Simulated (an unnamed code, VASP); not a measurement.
# C ((7,7) C nanotube) in two plane-wave programs, part 3 of 3

One calculation is typed for both programs; each brings its own data sets. How far apart do they land? Of the first pair: The structure shown is the start of the unnamed-code relaxation below; VASP solves that cell, so the two are compared at the walk's first step.

VASP 6.6.1 and the unnamed code.

So far. Step 4 (Differences): The forces differ by 5.8 meV/Å r.m.s., which is 8.4 % of the r.m.s. force of 0.070 eV/Å (both taken over all components).

**5. The unnamed code: relaxation, PBE**

This run makes the geometry at which the two programs are then compared. The cell compared in this pair holds 653.55 Å³, against 651.74 Å³ for the pair before.

The structure compared here is the end of the unnamed-code relaxation.

This is the run of step 2 again, met here at its other cell.

**6. VASP: single point, PBE, cell relaxed in part, pair 2**

The same cell, functional, mesh and smearing now go to VASP, with its own data sets.

File INCAR:

```
SYSTEM = C
PREC = Accurate
ENCUT = 600
EDIFF = 1E-06
NELM = 120
ISMEAR = -1
SIGMA = 0.05
LREAL = .FALSE.
ALGO = Normal
GGA = PE
NBANDS = 76
LORBIT = 11
LWAVE = .FALSE.
LCHARG = .FALSE.
ISIF = 2
LASPH = .TRUE.
GGA_COMPAT = .FALSE.
EFERMI = MIDGAP
KPAR = 4
```

File POSCAR:

```
C
1.0
   16.2920000000      0.0000000000      0.0000000000
    0.0000000000     16.2650000000      0.0000000000
    0.0000000000      0.0000000000      2.4663136980
C
28
Direct
    0.7806611019      0.5867007735      1.0000000000
    0.7936897557      0.5000203925      1.0000000000
    0.2063102443      0.4999796075      0.5000000000
    0.2193388981      0.4132992265      0.5000000000
    0.2573649873      0.6657577170      0.5000000000
    0.3168782452      0.7300235739      0.5000000000
    0.3168716069      0.2699338349      0.5000000000
    0.3926499448      0.2260879773      0.5000000000
    0.4780902252      0.7934407864      0.5000000000
    0.5653583960      0.7868921929      0.5000000000
    0.5653635942      0.2131269172      0.5000000000
    0.6468183182      0.2451715650      0.5000000000
    0.7153349062      0.7001173725      0.5000000000
    0.7646148534      0.6276794826      0.5000000000
    0.7646054059      0.3723640861      0.5000000000
    0.7904021339      0.4561257243      0.5000000000
    0.2095978661      0.5438742757      1.0000000000
    0.2353945941      0.6276359139      1.0000000000
    0.2353851466      0.3723205174      1.0000000000
    0.2846650938      0.2998826276      1.0000000000
    0.3531816818      0.7548284350      1.0000000000
    0.4346364058      0.7868730828      1.0000000000
    0.4346416040      0.2131078071      1.0000000000
    0.5219097748      0.2065592136      1.0000000000
    0.6073500552      0.7739120227      1.0000000000
    0.6831283931      0.7300661651      1.0000000000
    0.6831217548      0.2699764261      1.0000000000
    0.7426350127      0.3342422830      1.0000000000
```

File KPOINTS:

```
Automatic mesh
0
Gamma
1 1 33
0 0 0
```

The projector-augmented-wave data sets are C (PBE family, release 64).

The run is started by

```console
$ mpirun -np 4 vasp_std
```

Log:

```text
[banner, memory and clock lines left out]
running    4 mpi-ranks, on    1 nodes
[...]
[... a notice as in an earlier step ...]

 LDA part: xc-table for (Slater+PW92), standard interpolation
 POSCAR, INCAR and KPOINTS ok, starting setup
[...]
entering main loop
       N       E                     dE             d eps       ncg     rms          rms(c)
DAV:   1     0.926299787790E+03    0.92630E+03   -0.50865E+04  2616   0.135E+03
DAV:   2    -0.139560142771E+03   -0.10659E+04   -0.10186E+04  3636   0.304E+02
DAV:   3    -0.269608221896E+03   -0.13005E+03   -0.12909E+03  3144   0.108E+02
DAV:   4    -0.273378863468E+03   -0.37706E+01   -0.37576E+01  3252   0.220E+01
[...]
DAV:  19    -0.255958474490E+03   -0.62127E-05   -0.75379E-07  2080   0.185E-03    0.462E-04
DAV:  20    -0.255958475501E+03   -0.10106E-05   -0.16585E-07  1844   0.962E-04    0.193E-04
DAV:  21    -0.255958475835E+03   -0.33437E-06   -0.35966E-08  1928   0.480E-04
   1 F= -.25595848E+03 E0= -.25595645E+03  d E =-.405271E-02
```

OUTCAR, selected parts (step 6):

```text
  Total       -0.1231154     -0.1258089      0.3554359      0.0034575      0.0000000      0.0000000
  in kB       -0.3018188     -0.3084219      0.8713549      0.0084760      0.0000000      0.0000000
  external PRESSURE =       0.0870381 kB  Pullay stress =       0.0000000 kB

 POSITION                                       TOTAL-FORCE (eV/Angst)
 -----------------------------------------------------------------------------------
     12.71853      9.54269      0.00000         0.010916     -0.004851      0.000000
     12.93079      8.13283      0.00000         0.009182      0.008016      0.000000
      3.36121      8.13217      1.23316        -0.009182     -0.008016      0.000000
      3.57347      6.72231      1.23316        -0.010916      0.004851      0.000000
      4.19299     10.82855      1.23316        -0.003113      0.011404      0.000000
      5.16258     11.87383      1.23316        -0.011541      0.002512      0.000000
      5.16247      4.39047      1.23316         0.000438     -0.011679      0.000000
      6.39705      3.67732      1.23316        -0.010336     -0.005422      0.000000
      7.78905     12.90531      1.23316         0.006967      0.009529      0.000000
      9.21082     12.79880      1.23316        -0.005437      0.010515      0.000000
      9.21090      3.46651      1.23316         0.009380     -0.006902      0.000000
     10.53796      3.98772      1.23316        -0.002251     -0.011497      0.000000
     11.65424     11.38741      1.23316         0.011675      0.000672      0.000000
     12.45711     10.20921      1.23316         0.004557      0.010860      0.000000
[...]
-----------------------------------------------------------------------------------
    total drift:                               -0.000000      0.000010      0.000000

  FREE ENERGIE OF THE ION-ELECTRON SYSTEM (eV)
  ---------------------------------------------------
  free  energy   TOTEN  =      -255.9584758354 eV

  energy  without entropy=     -255.9544231288  energy(sigma->0) =     -255.95644948

[... 1 part as in an earlier step ...]

[... 2 further parts left out ...]
[key lines of the parts left out:]
E-fermi :  -0.8286
```

**7. Differences**

What differs besides the data sets and the points named for the pairs above, as far as they apply: the cutoff is 420 eV in the unnamed code and 600 eV in VASP; the unnamed code's pressure holds a Pulay correction, VASP's none. Total energies have different zeros and are not compared.

The two programs side by side:

```tsv
quantity	unnamed code	VASP	difference
pressure (GPa)	0.00	0.01	-0.01
gap on the k mesh (eV)	0.227	0.227	0.000
```

The largest component of a force difference here is 9 meV/Å. A gap on the mesh is an upper bound, since the band edges may lie between its points.

**8. Outcome**

* r.m.s. force difference (single point, PBE, start cell, pair 1): 5.8 meV/Å
* difference in gap on the k mesh (single point, PBE, cell relaxed in part, pair 2): -2.4e-4 eV

**Reading.** The r.m.s. force difference is 5.8 meV/Å (single point, PBE, start cell, pair 1), within the 12 meV/Å picked in this series as the mark of a large difference. How closely two codes agree says nothing of how well the functional describes the real material.

[Lines on the potential files, build, host, timing and source positions are cut from VASP's logs without a mark.]

[Logs are printed without paths, hosts, clocks, repeated set-up lines and the standing remarks that a program may print on its own settings, such as how far it seeks lower states.]

[Hosts, paths, dates, database ids (printed as entryN), source tags and the programs' standing remarks are cut or masked in the printed files.]

[VASP runs that did not converge can be left out without a line of their own.]
